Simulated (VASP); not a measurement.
Set up this calculation in VASP 6.6.1, as the native input.

```yaml
Task: single point
Functional: PBE
Dispersion: D3(BJ)
Potentials_or_basis: VASP PAW PBE potentials, release 64 (O, C, S)
Cutoff: 520 eV
k_mesh: 1 × 1 × 1
Occupations: fermi-dirac, width 0.05 eV
Spin: no spin polarisation
Dipole_correction: no
Further_INCAR_settings: LREAL = Auto; ALGO = Fast; EDIFF = 1e-06; NBANDS = 82
```

The structure of CSO lies in POSCAR:

```
CSO
1.0
    8.7241410000      0.0000000000      0.0000000000
    0.0000000000      8.7241410000      0.0000000000
    0.0000000000      0.0000000000      8.7241410000
O C S
8 8 8
Direct
    0.8400597835     -0.1496537023      0.4172101299
    1.0639786771      0.4377508342      0.8301447673
    0.0336537431      0.6058246881      0.1678216801
    0.1100624119      1.0192980604      0.0929375167
    0.6871507464      0.2485516912      0.4056445213
    0.3133030518      0.8502498985      0.6362804086
    0.7660696910      0.7048029141      0.6924120094
    0.4670832349      0.4433215832      0.6981317702
    0.9059803137     -0.0428580877      0.4725393595
    0.9714194211      0.3652737845      0.8889700430
    0.1014311896      0.5298630547      0.2557844950
    0.2079173182      0.9529992695      0.1540094320
    0.6374839655      0.3668326773      0.3696524391
    0.3906974910      0.9342696318      0.7059147714
    0.7719270012      0.7414025060      0.8211811341
    0.4106650729      0.5004389544      0.8043084127
    1.0080992501      0.0880201271      0.5378179926
    0.8446906119      0.2688860714      0.9666051936
    0.1820809636      0.4244773210      0.3692741784
    0.3550148949      0.8960423725      0.2429809422
    0.5801029580      0.5265160203      0.3101050293
    0.4761041803      1.0497881683      0.8094435888
    0.7922843063      0.7800538758      0.9951810728
    0.3539259625      0.5767444611      0.9558534187
```

The cell was built by a generator and needn't be a form met in nature.

The input as run:

INCAR

```
SYSTEM = CSO
ALGO = Fast
EDIFF = 1E-6
ENCUT = 520
GGA = PE
ISIF = 2
ISMEAR = -1
IVDW = 12
LASPH = .True.
LCHARG = .False.
LREAL = Auto
LWAVE = .False.
NBANDS = 82
NELM = 100
PREC = Accurate
SIGMA = 0.05
```

KPOINTS

```
k-points
0
Gamma
  1 1 1
  0 0 0
```

Potentials or basis: VASP PAW PBE potentials, release 64 (O, C, S).

Command:

```sh
$ cat potpaw_PBE.64/O/POTCAR potpaw_PBE.64/C/POTCAR potpaw_PBE.64/S/POTCAR > POTCAR
$ mpirun -np 1 vasp_gam > vasp.out
```

Results of the run:

```yaml
Pressure: 0.9 GPa
Largest_force: 3.024 eV/Å
Band_gap_on_the_k_mesh: 4.44 eV, direct
Dispersion_energy_per_atom: -0.078 eV
```

Caveat: the standard files for N, O and F lose accuracy on very short bonds.

It took 66 s on 1 thread of AMD EPYC 9R45 96-Core Processor (Zen 5), with other jobs on the host, peak memory 0.65 GiB.
